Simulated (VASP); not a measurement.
A convergence study with VASP on MoS$_{2}$ (atoms displaced from the space group 194 structure): a few settings are varied, all else stays as given below, so the limit is that of these other settings. The cell's lengths are 1 % over those of the tabulated start and one atom is moved, so it is off equilibrium.

```yaml
crystal:
  lattice:
    - [1.59580, -2.76401, 0.00000]
    - [1.59580, 2.76401, 0.00000]
    - [0.00000, 0.00000, 12.42300]
  atoms:
    - { symbol: Mo, position: [0.33333, 0.66667, 0.25000] }
    - { symbol: Mo, position: [0.66667, 0.33333, 0.75000] }
    - { symbol: S, position: [0.33333, 0.66667, 0.87900] }
    - { symbol: S, position: [0.66667, 0.33333, 0.37900] }
    - { symbol: S, position: [0.66667, 0.33333, 0.12100] }
    - { symbol: S, position: [0.35232, 0.68565, 0.62100] }
```

Level of theory: PBE GGA, VASP's PBE PAW potentials (set 64) (plane waves; VASP). The last row used: ADDGRID = .TRUE., 500 eV cut-off, 9×9×2 Γ-centred mesh, Gaussian smearing of 0.050 eV, potentials Mo_sv S.

Gaps are read on the run's mesh, which can miss a band edge.

```csv
setting,E (eV/atom),pressure (GPa),largest force (eV/Å),gap on the mesh (eV),plane waves
"ADDGRID = unset, ENCUT = 200, PREC = Low",-7.1354,___,___,0.975,724
"ADDGRID = unset, ENCUT = 200, PREC = Normal",-7.1355,-30.95,1.015,0.975,724
"ADDGRID = .TRUE., ENCUT = 200, PREC = Normal",-7.1354,-30.95,1.015,0.975,724
"ADDGRID = .TRUE., ENCUT = 200, PREC = Accurate",___,___,___,0.975,724
"ADDGRID = unset, ENCUT = 300, PREC = Low",-7.2535,-3.68,0.964,0.959,1327
"ADDGRID = unset, ENCUT = 300, PREC = Normal",-7.2535,-3.72,0.962,0.959,1327
"ADDGRID = .TRUE., ENCUT = 300, PREC = Normal",-7.2535,-3.72,0.962,0.959,1327
"ADDGRID = .TRUE., ENCUT = 300, PREC = Accurate",-7.2534,-3.73,0.963,0.959,1327
"ADDGRID = unset, ENCUT = 400, PREC = Low",-7.2554,-3.62,0.970,0.958,2012
"ADDGRID = unset, ENCUT = 400, PREC = Normal",-7.2555,-3.66,0.969,0.958,2012
"ADDGRID = .TRUE., ENCUT = 400, PREC = Normal",-7.2555,-3.66,0.969,0.958,2012
"ADDGRID = .TRUE., ENCUT = 400, PREC = Accurate",-7.2555,-3.66,0.969,0.958,2012
"ADDGRID = unset, ENCUT = 500, PREC = Low",-7.2563,-3.40,0.971,0.958,2812
"ADDGRID = unset, ENCUT = 500, PREC = Normal",-7.2563,-3.40,0.971,0.958,2812
"ADDGRID = .TRUE., ENCUT = 500, PREC = Normal",-7.2563,-3.40,0.971,0.958,2812
"ADDGRID = .TRUE., ENCUT = 500, PREC = Accurate",-7.2563,-3.40,0.971,0.958,2812
```

Q: Complete the blanks.

A: 
- ADDGRID = unset, ENCUT = 200, PREC = Low, pressure (GPa): -30.92
- ADDGRID = unset, ENCUT = 200, PREC = Low, largest force (eV/Å): 1.017
- ADDGRID = .TRUE., ENCUT = 200, PREC = Accurate, E (eV/atom): -7.1357
- ADDGRID = .TRUE., ENCUT = 200, PREC = Accurate, pressure (GPa): -30.93
- ADDGRID = .TRUE., ENCUT = 200, PREC = Accurate, largest force (eV/Å): 1.013

Left out are rungs that failed or repeat a setting and relaxations that didn't move; long series are thinned to 24 rows.

The compound is MoS2 in the 2H layered structure. The cell was not relaxed at this level, it is distorted from the ideal structure.
